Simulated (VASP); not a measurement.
Data:

```
CELL_PARAMETERS angstrom
      3.76766     0.00000     0.00000
      0.00000     3.76766     0.00000
      0.00000     0.00000     3.76766
ATOMIC_POSITIONS crystal
  Tl 0.00000 0.00000 0.00000
  Cl 0.50000 0.50000 0.55308
```

Computed with PBEsol GGA, VASP's PBE PAW potentials (set 64) (plane waves; VASP). Run with 480 eV cut-off, 6×6×6 Γ-centred mesh, Gaussian smearing of 0.050 eV, potentials Tl_d Cl.

Question: Give the force on each atom (eV/Å).

Answer: 
```csv
atom,Fx,Fy,Fz
Tl1,0.000,0.000,0.075
Cl2,0.000,0.000,-0.075
```

Question: Give the stress tensor in GPa (positive for a compressed cell).

Answer: 
```
0.27  0.00  0.00
0.00  0.27  0.00
0.00  0.00  0.31
```
The pressure is its mean diagonal, 0.28 GPa.

The compound is TlCl in the CsCl type structure. This cell was strained or had an atom moved on purpose.
